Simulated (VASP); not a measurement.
Level of theory: PBE GGA, VASP's PBE PAW potentials (set 64) (plane waves; VASP).

The input files of a VASP run:

### INCAR
```
NELM = 100   # most electronic steps
ALGO = Normal   # blocked Davidson
EDIFF = 1E-6   # SCF stop (eV)
LREAL = F   # projection in real space or not
ISMEAR = 0
LCHARG = F
LASPH = T   # aspherical one-centre terms
SIGMA = 0.05   # width (eV)
GGA = PE   # PBE
LWAVE = T
SYSTEM = C2Si6
PREC = Accurate
ENCUT = 500
```

**KPOINTS**
```
Automatic mesh
0
Gamma
4 4 4
0 0 0
```

### POSCAR
```
C2Si6
1
    5.1503900273     0.1837420751     0.1837420751
    0.1837420751     5.1503900273     0.1837420751
    0.1837420751     0.1837420751     5.1503900273
Si C
6 2
Direct
  0.0334793300   0.9819320153   0.9819320153
  0.2165206700   0.2680679847   0.2680679847
  0.4819320153   0.5334793300   0.9819320153
  0.7680679847   0.7165206700   0.2680679847
  0.4819320153   0.9819320153   0.5334793300
  0.7680679847   0.2680679847   0.7165206700
  0.9428032914   0.4428032914   0.4428032914
  0.3071967086   0.8071967086   0.8071967086
```

POTCAR, in this order: Si C (PBE.64 set). Program: vasp_std.

**Question.** Predict the energy per atom (σ→0), largest force, band gap (on the k-mesh).

**Answer.** 
- energy per atom (σ→0) = -6.054 eV/atom
- band gap (on the k-mesh) = none (metal, semimetal or under 0.01 eV)
- largest force = 0.059 eV/Å

**OSZICAR**
```
...
DAV:   9    -0.484308435663E+02    0.42836E-01   -0.22352E-01   650   0.283E+00    0.450E-01
DAV:  10    -0.484345621178E+02   -0.37186E-02   -0.42335E-02   656   0.111E+00    0.147E-01
DAV:  11    -0.484353491829E+02   -0.78707E-03   -0.21496E-03   674   0.256E-01    0.912E-02
DAV:  12    -0.484352689277E+02    0.80255E-04   -0.14986E-04   722   0.759E-02    0.573E-02
DAV:  13    -0.484352563752E+02    0.12553E-04   -0.36796E-04   652   0.998E-02    0.178E-02
DAV:  14    -0.484352513440E+02    0.50312E-05   -0.38714E-05   636   0.350E-02    0.906E-03
DAV:  15    -0.484352521279E+02   -0.78396E-06   -0.28830E-06   514   0.108E-02
   1 F= -.48435252E+02 E0= -.48434424E+02  d E =-.165634E-02
```

The structure was generated: C2Si6 was put into an ordered model structure (R-3m), which need not be its known phase. It was relaxed first, which changed the volume by +11 %. The k-mesh is coarse (spacing up to 0.31 per Å, 2π included), so the numbers may not be converged in it.
